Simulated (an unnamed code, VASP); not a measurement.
# Cross-check of Ge9H5 (Ge wire along [110], 36 atoms a period, H-terminated) between VASP and the unnamed code, part 2 of 2

Aim: how closely do two programs agree when they are given the same cell, functional and k mesh? Of the first pair: The structure shown is the start of the unnamed-code relaxation below; VASP solves that cell, so the two are compared at the walk's first step.

VASP 6.6.1 and the unnamed code.

So far. Step 4 (Side by side): The forces differ by 8.8 meV/Å r.m.s., which is 6.4 % of the r.m.s. force of 0.137 eV/Å (both taken over all components). Step 5 (unnamed code: relaxation, PBE): This is the run of step 2 again, met here at its other cell.

## 6. VASP: single point, PBE, relaxed atoms in a fixed cell, pair 2

Level of this step: PBE; plane waves and PAW (H, Ge_d) (VASP).

The same cell, functional, mesh and smearing now go to VASP, with its own data sets.

Contents of INCAR:

```
SYSTEM = Ge9H5
PREC = Accurate
ENCUT = 500
EDIFF = 1E-06
NELM = 120
ISMEAR = -1
SIGMA = 0.05
LREAL = Auto
ALGO = Normal
GGA = PE
NBANDS = 304
LORBIT = 11
LWAVE = .FALSE.
LCHARG = .FALSE.
ISIF = 2
LASPH = .TRUE.
GGA_COMPAT = .FALSE.
EFERMI = MIDGAP
KPAR = 8
```

Contents of POSCAR:

```
Ge9H5
1.0
   24.4410000000      0.0000000000      0.0000000000
    0.0000000000     23.6030000000      0.0000000000
    0.0000000000      0.0000000000      4.2414554586
H Ge
20 36
Direct
    0.2044320620      0.6816532629      0.0000000000
    0.2038365039      0.4049186660      0.0000000000
    0.4353231781      0.8531205308      0.0000000000
    0.4485218700      0.1465557092      0.0000000000
    0.6802537919      0.1464355793      0.0000000000
    0.2607087341      0.2846086438      0.2091769499
    0.8554212658      0.5431814339      0.2086125697
    0.1445787342      0.5431814339      0.2913874303
    0.7392912659      0.2846086438      0.2908230501
    0.3197462081      0.1464355793      0.5000000000
    0.3200535988      0.7671923165      0.5000000000
    0.5514781300      0.1465557092      0.5000000000
    0.5646768219      0.8531205308      0.5000000000
    0.7955679380      0.6816532629      0.5000000000
    0.7961634961      0.4049186660      0.5000000000
    0.1445787342      0.5431814339      0.7086125697
    0.7392912659      0.2846086438      0.7091769499
    0.2607087341      0.2846086438      0.7908230501
    0.8554212658      0.5431814339      0.7913874303
    0.6799464012      0.7671923165      0.0000000000
    0.2410269308      0.4585584303      0.0000000000
    0.4126022596      0.3709677123      0.0000000000
    0.4127782810      0.7148135199      0.0000000000
    0.4716815945      0.2850077556      0.0000000000
    0.4716023888      0.4569308032      0.0000000000
    0.6441581290      0.3710206239      0.0000000000
    0.6429716921      0.7132931375      0.0000000000
    0.7014066992      0.2847436764      0.0000000000
    0.7031135775      0.4569360288      0.0000000000
    0.2985933008      0.2847436764      0.5000000000
    0.2969288492      0.6288269952      0.5000000000
    0.2968864225      0.4569360288      0.5000000000
    0.3569121860      0.2000613686      0.5000000000
    0.3558418710      0.3710206239      0.5000000000
    0.3557229899      0.5429117997      0.5000000000
    0.3570283079      0.7132931375      0.5000000000
    0.5283184055      0.2850077556      0.5000000000
    0.5283992129      0.6289596056      0.5000000000
    0.5283976112      0.4569308032      0.5000000000
    0.5275014213      0.7994432748      0.5000000000
    0.5882755302      0.2003846745      0.5000000000
    0.5873977404      0.3709677123      0.5000000000
    0.5875193207      0.5429550547      0.5000000000
    0.5872217190      0.7148135199      0.5000000000
    0.7588185734      0.6276918372      0.5000000000
    0.7589730692      0.4585584303      0.5000000000
    0.8176197119      0.5432042978      0.5000000000
    0.1823802881      0.5432042978      0.0000000000
    0.2411814266      0.6276918372      0.0000000000
    0.4117244698      0.2003846745      0.0000000000
    0.4124806793      0.5429550547      0.0000000000
    0.4716007871      0.6289596056      0.0000000000
    0.4724985787      0.7994432748      0.0000000000
    0.6430878140      0.2000613686      0.0000000000
    0.6442770101      0.5429117997      0.0000000000
    0.7030711508      0.6288269952      0.0000000000
```

Contents of KPOINTS:

```
Automatic mesh
0
Gamma
1 1 15
0 0 0
```

Potentials, in the order of the species: H and Ge_d (PBE family, release 64).

Launch:

```
mpirun -np 8 vasp_std
```

Output:

```text
[banner, memory and clock lines left out]
running    8 mpi-ranks, on    1 nodes
[...]
[... a notice as in an earlier step ...]

 LDA part: xc-table for (Slater+PW92), standard interpolation
 POSCAR, INCAR and KPOINTS ok, starting setup
[...]
entering main loop
       N       E                     dE             d eps       ncg     rms          rms(c)
DAV:   1     0.676999319570E+04    0.67700E+04   -0.24043E+05  5368   0.292E+03
DAV:   2     0.125616948931E+04   -0.55138E+04   -0.53840E+04  6000   0.718E+02
DAV:   3    -0.816685365330E+02   -0.13378E+04   -0.12897E+04  6680   0.250E+02
DAV:   4    -0.224714929081E+03   -0.14305E+03   -0.14139E+03  5648   0.885E+01
[...]
DAV:  27    -0.224960804070E+03   -0.53644E-05   -0.32464E-07  3296   0.336E-03    0.279E-04
DAV:  28    -0.224960805353E+03   -0.12828E-05   -0.14219E-07  3296   0.289E-03    0.150E-04
DAV:  29    -0.224960806148E+03   -0.79577E-06   -0.65872E-08  3136   0.165E-03
   1 F= -.22496081E+03 E0= -.22496079E+03  d E =-.296338E-04
```

Parts of OUTCAR (step 6):

```text
  Total       -1.2094804     -1.2749390    -19.6796894      0.0000000      0.0000000      0.0000000
  in kB       -0.7919693     -0.8348316    -12.8862851      0.0000000      0.0000000      0.0000000
  external PRESSURE =      -4.8376953 kB  Pullay stress =       0.0000000 kB

 POSITION                                       TOTAL-FORCE (eV/Angst)
 -----------------------------------------------------------------------------------
      4.99652     16.08906      0.00000         0.015013     -0.019656      0.000000
      4.98197      9.55730      0.00000         0.016250      0.019174      0.000000
     10.63973     20.13620      0.00000         0.014335     -0.021090      0.000000
     10.96232      3.45915      0.00000        -0.013272      0.020698      0.000000
     16.62608      3.45632      0.00000        -0.014935      0.020461      0.000000
      6.37198      6.71762      0.88721         0.016633      0.001897      0.022648
     20.90735     12.82071      0.88482        -0.016773      0.000334      0.022720
      3.53365     12.82071      1.23591         0.016773      0.000334     -0.022720
     18.06902      6.71762      1.23351        -0.016633      0.001897     -0.022648
      7.81492      3.45632      2.12073         0.014935      0.020461      0.000000
      7.82243     18.10804      2.12073         0.013327     -0.020088      0.000000
     13.47868      3.45915      2.12073         0.013272      0.020698      0.000000
     13.80127     20.13620      2.12073        -0.014335     -0.021090      0.000000
     19.44448     16.08906      2.12073        -0.015013     -0.019656      0.000000
[...]
-----------------------------------------------------------------------------------
    total drift:                                0.000000     -0.001492      0.000011

  FREE ENERGIE OF THE ION-ELECTRON SYSTEM (eV)
  ---------------------------------------------------
  free  energy   TOTEN  =      -224.9608061484 eV

  energy  without entropy=     -224.9607765146  energy(sigma->0) =     -224.96079133

[... 1 part as in an earlier step ...]

[... 1 further part left out ...]
```

## 7. Differences

What differs besides the data sets and the points named for the pairs above, as far as they apply: the cutoff is 420 eV in the unnamed code and 500 eV in VASP (PREC = Accurate, projectors in real space). Total energies have different zeros and are not compared.

Compared:

```csv
quantity,unnamed code,VASP,difference
pressure (GPa),-0.40,-0.48,+0.08
gap on the k mesh (eV),0.899,0.902,-0.003
```

The largest component of a force difference here is 32 meV/Å. A gap on the mesh is an upper bound, since the band edges may lie between its points.

## 8. Summary of results

* r.m.s. force difference (single point, PBE, start cell, pair 1): 8.8 meV/Å
* r.m.s. force difference (single point, PBE, relaxed atoms in a fixed cell, pair 2): 12 meV/Å

In words: The r.m.s. force difference is 12 meV/Å (single point, PBE, relaxed atoms in a fixed cell, pair 2), at about the 12 meV/Å picked in this series as the mark of a large difference. What causes the difference of the single point, PBE, relaxed atoms in a fixed cell, pair 2 pair stays open here. How closely two codes agree says nothing of how well the functional describes the real material.

[Lines on the potential files, build, host, timing and source positions are cut from VASP's logs without a mark.]

[Logs are printed without paths, hosts, clocks, repeated set-up lines and the standing remarks that a program may print on its own settings, such as how far it seeks lower states.]

[Hosts, paths, dates, database ids (printed as entryN), source tags and the programs' standing remarks are cut or masked in the printed files.]

[VASP runs that did not converge can be left out without a line of their own.]
